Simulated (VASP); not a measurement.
Computed with PBEsol GGA, VASP's PBE PAW potentials (set 64) (plane waves; VASP).

VASP ran on this input.

File POSCAR:
```
As
1.0
  3.0778295091  -1.7710734756  -0.1201575193
  3.0778295091   1.7710734756  -0.1201575193
  2.1731297975   0.0000000000   2.8109887769
As
2
Direct
  0.2498264961   0.2498264961   0.2498264975
  0.7501735039   0.7501735039   0.7501735025
```

### INCAR
```
! general
SYSTEM  = As
PREC    = Accurate
ENCUT   = 500   ! plane-wave cut-off (eV)
LREAL   = .False.   ! projection in real space or not
LASPH   = .True.   ! aspherical one-centre terms

! electronic loop
EDIFF   = 1E-6   ! SCF stop (eV)
NELM    = 100
ALGO    = Normal   ! blocked Davidson
LMAXMIX = 4

! smearing
ISMEAR  = 1
SIGMA   = 0.1

! functional
GGA     = PS

! ions
IBRION  = 2   ! conjugate gradients
NSW     = 40
ISIF    = 3   ! ions, shape and volume
EDIFFG  = -0.02   ! ionic stop
PSTRESS = 300   ! kbar

! output
LWAVE   = .False.
LCHARG  = .False.
```

### KPOINTS
```
Automatic mesh
0
Gamma
13 13 13
0 0 0
```

POTCAR, in this order: As (PBE.64 set). Program: vasp_std.

Output of the run:

OSZICAR:
```
       N       E                     dE             d eps       ncg     rms          rms(c)
DAV:   1     0.293090963949E+02    0.29309E+02   -0.45898E+03  4158   0.935E+02
DAV:   2    -0.850161689159E+01   -0.37811E+02   -0.36705E+02  6192   0.129E+02
DAV:   3    -0.951874455878E+01   -0.10171E+01   -0.10129E+01  4869   0.247E+01
DAV:   4    -0.952293099232E+01   -0.41864E-02   -0.41858E-02  5636   0.152E+00
DAV:   5    -0.952293765026E+01   -0.66579E-05   -0.66567E-05  4956   0.486E-02    0.462E+00
DAV:   6    -0.949675344223E+01    0.26184E-01   -0.44435E-03  4544   0.499E-01    0.278E+00
DAV:   7    -0.948299493886E+01    0.13759E-01   -0.81965E-03  4359   0.732E-01    0.725E-02
DAV:   8    -0.948297656047E+01    0.18378E-04   -0.10810E-04  4885   0.805E-02    0.203E-02
DAV:   9    -0.948297918228E+01   -0.26218E-05   -0.96280E-06  5101   0.238E-02    0.763E-03
DAV:  10    -0.948297878777E+01    0.39451E-06   -0.11695E-06  2859   0.754E-03
   1 F= -.35715232E+01 E0= -.35713923E+01  d E =-.357152E+01
```

File OUTCAR:
```
------------------------ aborting loop because EDIFF is reached ----------------------------------------
  FORCE on cell =-STRESS in cart. coord.  units (eV):
  Direction    XX          YY          ZZ          XY          YZ          ZX
  --------------------------------------------------------------------------------------
  Total        5.9197024      5.9489411      5.9461492      0.0000000      0.0000000     -0.0090309
  in kB      300.4185142    301.9023458    301.7606621      0.0000000      0.0000000     -0.4583095
  external PRESSURE =       1.3605074 kB  Pullay stress =     300.0000000 kB
  volume of cell :       31.57
      direct lattice vectors                 reciprocal lattice vectors
     3.077829509 -1.771073476 -0.120157519     0.157692823 -0.282314657 -0.121909762
     3.077829509  1.771073476 -0.120157519     0.157692823  0.282314657 -0.121909762
     2.173129798  0.000000000  2.810988777     0.013481362  0.000000000  0.345324485
 POSITION                                       TOTAL-FORCE (eV/Angst)
 -----------------------------------------------------------------------------------
      2.08075      0.00000      0.64222         0.007959      0.000000      0.002456
      6.24804      0.00000      1.92845        -0.007959      0.000000     -0.002456
 -----------------------------------------------------------------------------------
    total drift:                               -0.000000     -0.000000     -0.000000
  FREE ENERGIE OF THE ION-ELECTRON SYSTEM (eV)
  ---------------------------------------------------
  free  energy   TOTEN  =        -9.4829787878 eV

  energy  without entropy=       -9.4825861794  energy(sigma->0) =       -9.48284792
  enthalpy is  TOTEN    =        -3.5715231647 eV   P V=        5.9114556231

 reached required accuracy - stopping structural energy minimisation
```
(Selected blocks of OUTCAR.)

The crystal is arsenic, set up in the a7 structure and relaxed first under an external pressure of 30 GPa. At this pressure the a7 distortion has all but vanished: each atom has six neighbours at 2.51 Å, so the cell is practically simple cubic.
